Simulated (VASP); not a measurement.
A convergence study with VASP on MoP (space group P-6m2): one setting is varied, all else stays as given below, so the limit is that of these other settings. Each run relaxes cell and ions from the cell shown. The basis is that of the starting cell, so low cut-offs carry a Pulay error.

```yaml
crystal:
  lattice:
    - [3.23476, 0.00000, 0.00000]
    - [-1.61738, 2.80138, 0.00000]
    - [0.00000, 0.00000, 3.18228]
  atoms:
    - { symbol: Mo, position: [0.00000, 0.00000, 0.00000] }
    - { symbol: P, position: [0.33333, 0.66667, 0.50000] }
```

Calculation: PBE GGA, VASP's PBE PAW potentials (set 64) (plane waves; VASP 6.6.1). The tightest run used: 700 eV cut-off, 11×11×10 Γ-centred mesh, first-order Methfessel-Paxton smearing of 0.10 eV, potentials Mo_sv P.

Question: The settings run are ENCUT = 200; ENCUT = 250; ENCUT = 300; ENCUT = 350; ENCUT = 400; ENCUT = 450; ENCUT = 500; ENCUT = 600; ENCUT = 650; ENCUT = 700. From which on does the relaxed volume stay within 0.05 Å³/atom of the tightest run?

Answer: From ENCUT = 400 on: it is off by 0.034 there and by no more than 0.05 in any finer run, while ENCUT = 350 is off by 0.058.
```
setting      relaxed volume (Å³/atom)  E (eV/atom)  plane waves  difference judged (Å³/atom)
-----------  ------------------------  -----------  -----------  ---------------------------
ENCUT = 200                    13.151      -8.8502          199                        1.384
ENCUT = 250                    14.324      -8.8154          268                        0.212
ENCUT = 300                    14.510      -8.8294          353                        0.025
ENCUT = 350                    14.477      -8.8312          442                        0.058
ENCUT = 400                    14.502      -8.8331          541                        0.034
ENCUT = 450                    14.528      -8.8344          647                        0.007
ENCUT = 500                    14.536      -8.8347          746                        0.000
ENCUT = 600                    14.531      -8.8349          990                        0.004
ENCUT = 650                    14.533      -8.8351         1102                        0.002
ENCUT = 700                    14.535      -8.8351         1222                        0.000
```

The structure comes from a computed database's MoP entry (P-6m2); how it stands against other phases isn't given here. The electron count is odd and the run is not spin-polarised, which forces a metal.
